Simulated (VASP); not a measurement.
# A VASP study of Mn2Ga2S5 (PBEsol + U): structure first, properties next, part 5 of 8

Wanted: the relaxed cell of Mn2Ga2S5 and its properties. The start is a computed cell from the Materials Project.

VASP 6.6.1; PBEsol, DFT+U (Mn d 3 eV), spin-polarised from a ferromagnetic start; plane waves and PAW (Mn_pv, Ga_d, S).

Still holding for the runs below: The magnetic state follows from one typed start and may not be the lowest. The valence top and the conduction bottom belong to opposite spins.

So far, gap on the k-mesh (eV): step 2 (full relaxation (PBEsol + U)) 0.103; step 3 (second relaxation) 0.101; step 4 (single point with fields (PBEsol + U)) 0.101. The relaxed cell has a = 3.678, c = 15.262 Å (conventional setting).

### 5. Band structure (PBEsol + U)

The mesh alone shows little of the dispersion and can miss band extrema, so KPOINTS_OPT adds a path through the symmetry points after the self-consistent cycle.

INCAR

```
SYSTEM = Mn2Ga2S5
PREC = Accurate
ENCUT = 400
EDIFF = 1E-06
NELM = 100
ISMEAR = 0
SIGMA = 0.05
LREAL = .FALSE.
ALGO = Normal
GGA = PS
NBANDS = 74
ISPIN = 2
MAGMOM = 4.485 4.485 0.026 0.026 0.087 0.048 0.048 0.018 0.018
LDAU = .TRUE.
LDAUTYPE = 2
LDAUL = 2 -1 -1
LDAUU = 3 0 0
LDAUJ = 0 0 0
LDAUPRINT = 1
LASPH = .TRUE.
LMAXMIX = 4
LORBIT = 11
LWAVE = .FALSE.
LCHARG = .FALSE.
KPAR = 8
```

POSCAR

```
Mn2Ga2S5
1.0
    3.6777737886      0.0000000000      0.0000000000
   -1.8388868943      3.1850455303      0.0000000000
    0.0000000000      0.0000000000     15.2622548841
Mn Ga S
2 2 5
Direct
    0.3333333300      0.6666666700      0.4010638604
    0.6666666700      0.3333333300      0.5989361396
    0.3333333300      0.6666666700      0.8300474443
    0.6666666700      0.3333333300      0.1699525557
    0.0000000000      0.0000000000      0.5000000000
    0.3333333300      0.6666666700      0.6865869168
    0.6666666700      0.3333333300      0.3134130832
    0.3333333300      0.6666666700      0.1040994501
    0.6666666700      0.3333333300      0.8959005499
```

KPOINTS

```
Automatic mesh
0
Gamma
6 6 2
0 0 0
```

KPOINTS_OPT

```
Line mode
12
Line-mode
Reciprocal
  0.00000000   0.00000000   0.00000000 GAMMA
  0.50000000   0.00000000   0.00000000 M

  0.50000000   0.00000000   0.00000000 M
  0.33333333   0.33333333   0.00000000 K

  0.33333333   0.33333333   0.00000000 K
  0.00000000   0.00000000   0.00000000 GAMMA

  0.00000000   0.00000000   0.00000000 GAMMA
  0.00000000   0.00000000   0.50000000 A

  0.00000000   0.00000000   0.50000000 A
  0.50000000   0.00000000   0.50000000 L

  0.50000000   0.00000000   0.50000000 L
  0.33333333   0.33333333   0.50000000 H

  0.33333333   0.33333333   0.50000000 H
  0.00000000   0.00000000   0.50000000 A

  0.50000000   0.00000000   0.50000000 L
  0.50000000   0.00000000   0.00000000 M

  0.33333333   0.33333333   0.00000000 K
  0.33333333   0.33333333   0.50000000 H
```

PAW data sets: Mn_pv, Ga_d and S (PBE family, release 64).

The run is started by

```
$ mpirun -np 8 vasp_std
```

What it wrote:

```text
[... set-up lines as in an earlier step ...]
 entering main loop
       N       E                     dE             d eps       ncg     rms          rms(c)
DAV:   1     0.809627293269E+03    0.80963E+03   -0.31421E+04  5042   0.121E+03
DAV:   2     0.792543409456E+02   -0.73037E+03   -0.65762E+03  4344   0.419E+02
DAV:   3    -0.446571334981E+02   -0.12391E+03   -0.11986E+03  4736   0.136E+02
DAV:   4    -0.521753072553E+02   -0.75182E+01   -0.74589E+01  4880   0.354E+01
DAV:   5    -0.523915477073E+02   -0.21624E+00   -0.21602E+00  5280   0.605E+00    0.208E+01
DAV:   6    -0.509413324791E+02    0.14502E+01   -0.13170E+01  4964   0.296E+01    0.202E+01
DAV:   7    -0.513692119364E+02   -0.42788E+00   -0.23863E+00  4928   0.822E+00    0.116E+01
DAV:   8    -0.512358899510E+02    0.13332E+00   -0.37139E-01  5586   0.477E+00    0.583E+00
DAV:   9    -0.512466299587E+02   -0.10740E-01   -0.17512E-01  5538   0.203E+00    0.153E+00
DAV:  10    -0.512448511701E+02    0.17788E-02   -0.73188E-02  4880   0.182E+00    0.636E-01
DAV:  11    -0.512466454945E+02   -0.17943E-02   -0.63424E-03  5212   0.305E-01    0.295E-01
DAV:  12    -0.512474566808E+02   -0.81119E-03   -0.95826E-04  4806   0.140E-01    0.156E-01
DAV:  13    -0.512479924585E+02   -0.53578E-03   -0.28856E-04  4908   0.963E-02    0.994E-02
DAV:  14    -0.512482248616E+02   -0.23240E-03   -0.60354E-05  4934   0.291E-02    0.616E-02
DAV:  15    -0.512484092884E+02   -0.18443E-03   -0.81320E-05  4514   0.411E-02    0.263E-02
DAV:  16    -0.512484252062E+02   -0.15918E-04   -0.10700E-05  4950   0.127E-02    0.142E-02
DAV:  17    -0.512484334410E+02   -0.82348E-05   -0.29864E-06  4320   0.671E-03    0.776E-03
DAV:  18    -0.512484348839E+02   -0.14428E-05   -0.94165E-07  3914   0.328E-03    0.389E-03
DAV:  19    -0.512484350235E+02   -0.13958E-06   -0.16443E-07  2528   0.160E-03
   1 F= -.51248435E+02 E0= -.51248293E+02  d E =-.284452E-03  mag=     9.9961
 Start KPOINTS_OPT (optional k-point list driver)
k-point batch [1-14\108]
       N       E                     dE             ncg
DAV:   1     0.140860248002E+04   -0.16204E+05     5178
DAV:   2    -0.857006594979E+04   -0.99787E+04     4368
DAV:   3    -0.102106843386E+05   -0.16406E+04     4814
DAV:   4    -0.103073934463E+05   -0.96709E+02     4872
DAV:   5    -0.103100414915E+05   -0.26480E+01     5280
DAV:   6    -0.103102017453E+05   -0.16025E+00     5942
DAV:   7    -0.103102041954E+05   -0.24501E-02     5508
DAV:   8    -0.103102042389E+05   -0.43447E-04     5870
DAV:   9    -0.103102042394E+05   -0.49551E-06     3628
[...]
k-point batch [99-108\108]
       N       E                     dE             ncg
DAV:   1     0.105853324882E+05   -0.25126E+05     3674
DAV:   2     0.350243094077E+04   -0.70829E+04     3128
DAV:   3     0.234960466512E+04   -0.11528E+04     3440
DAV:   4     0.228220695056E+04   -0.67398E+02     3392
DAV:   5     0.228028693816E+04   -0.19200E+01     3808
DAV:   6     0.228018723703E+04   -0.99701E-01     4178
DAV:   7     0.228018591245E+04   -0.13246E-02     3964
DAV:   8     0.228018588863E+04   -0.23818E-04     3962
DAV:   9     0.228018588843E+04   -0.20718E-06     2540
```

The job ended after 3.2 min (8 MPI ranks of AMD EPYC 7R13 (Zen 3), shared host; peak memory 4.1 GiB; 25 min of CPU time).

OUTCAR, selected parts (step 5):

```text
   k-points           NKPTS =     14   k-points in BZ     NKDIM =     14   number of bands    NBANDS=     74

   NELECT =      82.0000    total number of electrons

atom =   1  type =  1  l = 2

 onsite density matrix

spin component  1

  0.9314 -0.0000  0.0000  0.0104 -0.0000
 -0.0000  0.9433 -0.0000 -0.0000  0.0104
  0.0000 -0.0000  0.9230 -0.0000 -0.0000
  0.0104 -0.0000 -0.0000  0.9433  0.0000
 -0.0000  0.0104 -0.0000  0.0000  0.9314

spin component  2

  0.0462  0.0000  0.0000  0.0384 -0.0000
  0.0000  0.0739 -0.0000 -0.0000  0.0384
  0.0000 -0.0000  0.0152  0.0000 -0.0000
  0.0384 -0.0000  0.0000  0.0739 -0.0000
 -0.0000  0.0384 -0.0000 -0.0000  0.0462

 occupancies and eigenvectors

  o =  0.0152  v =  0.0000  0.0000  0.0000  0.0000  0.0000 -0.0000 -0.0000  1.0000  0.0000  0.0000      0.0000  0.0000  0.0000  0.0000  0.0000  0.0000  0.0000  0.0000  0.0000  0.0000
  o =  0.0193  v =  0.0000  0.0000  0.0000  0.0000  0.0000 -0.0134  0.5748  0.0000  0.0094 -0.8181      0.0000  0.0000  0.0000  0.0000  0.0000  0.0000  0.0000  0.0000  0.0000  0.0000
  o =  0.0193  v =  0.0000  0.0000  0.0000  0.0000  0.0000  0.8181  0.0094  0.0000 -0.5748 -0.0134      0.0000  0.0000  0.0000  0.0000  0.0000  0.0000  0.0000  0.0000  0.0000  0.0000
  o =  0.1008  v =  0.0000  0.0000  0.0000  0.0000  0.0000  0.0013  0.8183 -0.0000  0.0018  0.5748      0.0000  0.0000  0.0000  0.0000  0.0000  0.0000  0.0000  0.0000  0.0000  0.0000
  o =  0.1008  v =  0.0000  0.0000  0.0000  0.0000  0.0000 -0.5748  0.0018 -0.0000 -0.8183  0.0013      0.0000  0.0000  0.0000  0.0000  0.0000  0.0000  0.0000  0.0000  0.0000  0.0000
  o =  0.9230  v =  0.0000 -0.0000  1.0000 -0.0000  0.0000  0.0000  0.0000  0.0000  0.0000  0.0000      0.0000  0.0000  0.0000  0.0000  0.0000  0.0000  0.0000  0.0000  0.0000  0.0000
  o =  0.9254  v =  0.0000 -0.5014 -0.0000  0.0000  0.8652  0.0000  0.0000  0.0000  0.0000  0.0000      0.0000  0.0000  0.0000  0.0000  0.0000  0.0000  0.0000  0.0000  0.0000  0.0000
  o =  0.9254  v = -0.8652 -0.0000  0.0000  0.5014 -0.0000  0.0000  0.0000  0.0000  0.0000  0.0000      0.0000  0.0000  0.0000  0.0000  0.0000  0.0000  0.0000  0.0000  0.0000  0.0000
  o =  0.9493  v =  0.0000 -0.8652  0.0000 -0.0000 -0.5014  0.0000  0.0000  0.0000  0.0000  0.0000      0.0000  0.0000  0.0000  0.0000  0.0000  0.0000  0.0000  0.0000  0.0000  0.0000
  o =  0.9493  v =  0.5014 -0.0000  0.0000  0.8652 -0.0000  0.0000  0.0000  0.0000  0.0000  0.0000      0.0000  0.0000  0.0000  0.0000  0.0000  0.0000  0.0000  0.0000  0.0000  0.0000

atom =   2  type =  1  l = 2

 onsite density matrix

spin component  1

  0.9314 -0.0000  0.0000  0.0104 -0.0000
 -0.0000  0.9433 -0.0000 -0.0000  0.0104
  0.0000 -0.0000  0.9230  0.0000 -0.0000
  0.0104 -0.0000  0.0000  0.9433  0.0000
 -0.0000  0.0104 -0.0000  0.0000  0.9314

spin component  2

 occupancies and eigenvectors

  o =  0.0152  v =  0.0000  0.0000  0.0000  0.0000  0.0000 -0.0000 -0.0000  1.0000  0.0000  0.0000      0.0000  0.0000  0.0000  0.0000  0.0000  0.0000  0.0000  0.0000  0.0000  0.0000
  o =  0.0193  v =  0.0000  0.0000  0.0000  0.0000  0.0000 -0.0538  0.5736  0.0000  0.0378 -0.8165      0.0000  0.0000  0.0000  0.0000  0.0000  0.0000  0.0000  0.0000  0.0000  0.0000
  o =  0.0193  v =  0.0000  0.0000  0.0000  0.0000  0.0000  0.8165  0.0378  0.0000 -0.5736 -0.0538      0.0000  0.0000  0.0000  0.0000  0.0000  0.0000  0.0000  0.0000  0.0000  0.0000
  o =  0.1008  v =  0.0000  0.0000  0.0000  0.0000  0.0000  0.0018  0.8183 -0.0000  0.0025  0.5748      0.0000  0.0000  0.0000  0.0000  0.0000  0.0000  0.0000  0.0000  0.0000  0.0000
  o =  0.1008  v =  0.0000  0.0000  0.0000  0.0000  0.0000 -0.5748  0.0025 -0.0000 -0.8183  0.0018      0.0000  0.0000  0.0000  0.0000  0.0000  0.0000  0.0000  0.0000  0.0000  0.0000
  o =  0.9230  v =  0.0000  0.0000 -1.0000  0.0000 -0.0000  0.0000  0.0000  0.0000  0.0000  0.0000      0.0000  0.0000  0.0000  0.0000  0.0000  0.0000  0.0000  0.0000  0.0000  0.0000
  o =  0.9254  v =  0.0000 -0.5014 -0.0000  0.0000  0.8652  0.0000  0.0000  0.0000  0.0000  0.0000      0.0000  0.0000  0.0000  0.0000  0.0000  0.0000  0.0000  0.0000  0.0000  0.0000
  o =  0.9254  v = -0.8652 -0.0000  0.0000  0.5014 -0.0000  0.0000  0.0000  0.0000  0.0000  0.0000      0.0000  0.0000  0.0000  0.0000  0.0000  0.0000  0.0000  0.0000  0.0000  0.0000
  o =  0.9493  v =  0.0000 -0.8652  0.0000 -0.0000 -0.5014  0.0000  0.0000  0.0000  0.0000  0.0000      0.0000  0.0000  0.0000  0.0000  0.0000  0.0000  0.0000  0.0000  0.0000  0.0000
  o =  0.9493  v =  0.5014 -0.0000  0.0000  0.8652 -0.0000  0.0000  0.0000  0.0000  0.0000  0.0000      0.0000  0.0000  0.0000  0.0000  0.0000  0.0000  0.0000  0.0000  0.0000  0.0000

 E-fermi :   5.4147

 spin component 1
 k-point     1 :       0.0000    0.0000    0.0000
  band No.  band energies     occupation
    ...
     42       3.9773      1.00000
     43       4.6266      1.00000
     44       4.6266      1.00000
     45       5.3517      0.96245
     46       5.3517      0.96245
     47       5.4971      0.00988
     48       6.0058      0.00000
     49       8.2126      0.00000
     50       8.8328      0.00000
     51       9.1401      0.00000
    ...

 k-point     2 :       0.1667    0.0000    0.0000
  band No.  band energies     occupation
    ...
     42       3.7365      1.00000
     43       3.8969      1.00000
     44       4.3894      1.00000
     45       4.4320      1.00000
     46       5.2593      0.99999
     47       6.6322      0.00000
     48       6.8646      0.00000
     49       8.4012      0.00000
     50       8.6585      0.00000
     51       9.2780      0.00000
    ...

  Total        0.0322110      0.0322110     -0.0081170      0.0000000     -0.0000000     -0.0000000
  in kB        0.2886660      0.2886660     -0.0727421      0.0000000     -0.0000000     -0.0000000
  external PRESSURE =       0.1681966 kB  Pullay stress =       0.0000000 kB

 POSITION                                       TOTAL-FORCE (eV/Angst)
 -----------------------------------------------------------------------------------
     -0.00000      2.12336      6.12114         0.000000      0.000000     -0.004095
      1.83889      1.06168      9.14112         0.000000      0.000000      0.004095
     -0.00000      2.12336     12.66840         0.000000      0.000000      0.002920
      1.83889      1.06168      2.59386        -0.000000     -0.000000     -0.002920
      0.00000      0.00000      7.63113        -0.000000      0.000000     -0.000000
     -0.00000      2.12336     10.47886         0.000000      0.000000      0.002486
      1.83889      1.06168      4.78339        -0.000000      0.000000     -0.002486
     -0.00000      2.12336      1.58879        -0.000000      0.000000      0.004443
      1.83889      1.06168     13.67346         0.000000      0.000000     -0.004443
 -----------------------------------------------------------------------------------
    total drift:                                0.000000      0.000000     -0.000000

  FREE ENERGIE OF THE ION-ELECTRON SYSTEM (eV)
  ---------------------------------------------------
  free  energy   TOTEN  =       -51.2484350235 eV

  energy  without entropy=      -51.2481505714  energy(sigma->0) =      -51.24829280

[... 9 parts as in an earlier step ...]

[... 13 further parts left out ...]
```

Spin-orbit coupling is off here; it would split degenerate levels.

This step gave:

```yaml
bands: 74
pressure: 0.01682 GPa
least_gap_on_mesh_and_path: 0.1007 eV
least_direct_gap_on_mesh_and_path: 0.1453 eV
```

Spin up. Electronic bands along the path, in eV, zero at the valence-band top; v1 is the highest filled band, c1 the lowest empty one:

```
          point     v4     v3     v2     v1    c1    c2    c3    c4
              Γ  -0.73  -0.73   0.00   0.00  0.15  0.65  2.86  3.48
0.55 of the way  -1.81  -1.30  -1.15  -0.12  1.26  1.41  2.53  3.10
              M  -2.55  -1.47  -0.77  -0.11  0.66  1.07  1.55  2.29
0.45 of the way  -2.31  -2.10  -0.90  -0.62  1.46  2.09  2.15  2.48
              K  -2.12  -2.12  -2.11  -0.71  2.28  2.28  2.30  3.34
0.55 of the way  -2.02  -1.07  -0.96  -0.66  1.97  2.05  2.87  3.26
              Γ  -0.73  -0.73   0.00   0.00  0.15  0.65  2.86  3.48
0.55 of the way  -0.72  -0.72   0.00   0.00  0.26  0.62  2.81  3.52
              A  -0.72  -0.72   0.00   0.00  0.37  0.57  2.78  3.56
0.55 of the way  -1.77  -1.31  -1.16  -0.12  1.18  1.47  2.67  2.94
              L  -2.49  -1.48  -0.86  -0.10  0.90  0.91  1.51  2.23
0.45 of the way  -2.28  -2.17  -0.87  -0.66  1.68  1.82  1.99  2.55
              H  -2.08  -2.05  -2.05  -0.75  2.17  2.17  2.62  2.93
0.55 of the way  -1.85  -1.08  -0.95  -0.71  1.91  2.09  2.97  3.17
              A  -0.72  -0.72   0.00   0.00  0.37  0.57  2.78  3.56
      jump to L  -2.49  -1.48  -0.86  -0.10  0.90  0.91  1.51  2.23
0.55 of the way  -2.52  -1.48  -0.81  -0.11  0.74  1.02  1.54  2.26
              M  -2.55  -1.47  -0.77  -0.11  0.66  1.07  1.55  2.29
      jump to K  -2.12  -2.12  -2.11  -0.71  2.28  2.28  2.30  3.34
0.55 of the way  -2.09  -2.08  -2.08  -0.73  2.22  2.22  2.44  3.15
              H  -2.08  -2.05  -2.05  -0.75  2.17  2.17  2.62  2.93
```

Of the projections kept (Mn, Ga, S), the largest for each band there; the rest of the weight can lie on other orbitals:

```csv
point,v4,v3,v2,v1,c1,c2,c3,c4
Γ,S 0.70,S 0.70,S 0.58,S 0.58,Ga 0.49,Ga 0.54,S 0.46,S 0.49
M,Mn 0.70,S 0.61,Mn 0.46,S 0.58,Ga 0.61,Ga 0.59,Mn 0.43,S 0.47
K,Mn 0.62,Mn 0.62,Mn 0.66,S 0.52,S 0.47,S 0.47,Ga 0.57,S 0.51
Γ,S 0.70,S 0.70,S 0.58,S 0.58,Ga 0.49,Ga 0.54,S 0.46,S 0.49
A,S 0.71,S 0.71,S 0.58,S 0.58,Ga 0.51,Ga 0.51,S 0.49,S 0.55
L,Mn 0.69,S 0.61,Mn 0.46,S 0.58,Ga 0.63,Ga 0.54,Mn 0.36,S 0.47
```

Spin down. Electronic bands along the path, in eV, zero at the valence-band top; v1 is the highest filled band, c1 the lowest empty one:

| point | v4 | v3 | v2 | v1 | c1 | c2 | c3 | c4 |
| --- | --- | --- | --- | --- | --- | --- | --- | --- |
| Γ | -1.92 | -1.89 | -1.18 | -1.18 | 0.10 | 0.63 | 1.97 | 1.97 |
| 0.55 of the way | -2.65 | -2.43 | -2.18 | -1.93 | 1.06 | 1.26 | 1.38 | 2.31 |
| M | -2.73 | -2.71 | -2.36 | -2.36 | 0.38 | 0.95 | 1.09 | 1.90 |
| 0.45 of the way | -3.28 | -2.87 | -2.68 | -2.61 | 0.99 | 1.83 | 1.86 | 2.16 |
| K | -3.72 | -3.04 | -3.04 | -2.70 | 1.91 | 1.91 | 2.04 | 2.46 |
| 0.55 of the way | -2.79 | -2.33 | -2.31 | -2.02 | 1.50 | 1.64 | 2.01 | 2.28 |
| Γ | -1.92 | -1.89 | -1.18 | -1.18 | 0.10 | 0.63 | 1.97 | 1.97 |
| 0.55 of the way | -1.92 | -1.92 | -1.18 | -1.18 | 0.23 | 0.59 | 1.97 | 1.97 |
| A | -1.91 | -1.91 | -1.18 | -1.18 | 0.35 | 0.53 | 1.97 | 1.97 |
| 0.55 of the way | -2.66 | -2.37 | -2.17 | -1.93 | 1.07 | 1.15 | 1.53 | 2.19 |
| L | -2.72 | -2.62 | -2.38 | -2.34 | 0.60 | 0.68 | 1.03 | 2.06 |
| 0.45 of the way | -3.25 | -2.75 | -2.69 | -2.62 | 1.10 | 1.45 | 2.01 | 2.23 |
| H | -3.79 | -2.95 | -2.95 | -2.71 | 1.83 | 1.83 | 2.12 | 2.36 |
| 0.55 of the way | -2.61 | -2.30 | -2.29 | -2.07 | 1.51 | 1.59 | 2.04 | 2.31 |
| A | -1.91 | -1.91 | -1.18 | -1.18 | 0.35 | 0.53 | 1.97 | 1.97 |
| jump to L | -2.72 | -2.62 | -2.38 | -2.34 | 0.60 | 0.68 | 1.03 | 2.06 |
| 0.55 of the way | -2.73 | -2.67 | -2.37 | -2.35 | 0.44 | 0.87 | 1.06 | 1.97 |
| M | -2.73 | -2.71 | -2.36 | -2.36 | 0.38 | 0.95 | 1.09 | 1.90 |
| jump to K | -3.72 | -3.04 | -3.04 | -2.70 | 1.91 | 1.91 | 2.04 | 2.46 |
| 0.55 of the way | -3.81 | -2.99 | -2.99 | -2.71 | 1.86 | 1.86 | 2.08 | 2.40 |
| H | -3.79 | -2.95 | -2.95 | -2.71 | 1.83 | 1.83 | 2.12 | 2.36 |

Of the projections kept (Mn, Ga, S), the largest for each band there; the rest of the weight can lie on other orbitals:

| point | v4 | v3 | v2 | v1 | c1 | c2 | c3 | c4 |
| --- | --- | --- | --- | --- | --- | --- | --- | --- |
| Γ | S 0.77 | S 0.88 | S 0.95 | S 0.95 | Ga 0.50 | Ga 0.53 | Mn 1.00 | Mn 1.00 |
| M | S 0.82 | S 0.81 | S 0.82 | S 0.78 | Mn 0.40 | Ga 0.61 | Mn 0.54 | Mn 0.68 |
| K | S 0.74 | S 0.86 | S 0.86 | S 0.75 | Mn 0.44 | Mn 0.44 | Mn 0.50 | Mn 0.94 |
| Γ | S 0.77 | S 0.88 | S 0.95 | S 0.95 | Ga 0.50 | Ga 0.53 | Mn 1.00 | Mn 1.00 |
| A | S 0.77 | S 0.77 | S 0.95 | S 0.95 | Ga 0.50 | Ga 0.50 | Mn 1.00 | Mn 1.00 |
| L | S 0.82 | S 0.83 | S 0.82 | S 0.79 | Mn 0.65 | Ga 0.60 | Ga 0.53 | Mn 0.72 |

The path finds the gap of the mesh within 0.02 eV, so the mesh comes close to both band edges.

(Part 5 of 8 ends here.)

[Lines on the potential files, build, host, timing and source positions are cut from VASP's logs without a mark.]

[Logs are printed without paths, hosts, clocks, repeated set-up lines and the standing remarks that a program may print on its own settings, such as how far it seeks lower states.]

[Hosts, paths, dates, database ids (printed as entryN), source tags and the programs' standing remarks are cut or masked in the printed files.]

[A measured line is paired with the nearest computed mode of its activity, which favours agreement.]

[In band tables of VASP the shares of atoms and orbitals are scaled to a sum of 1 inside the atoms' spheres.]
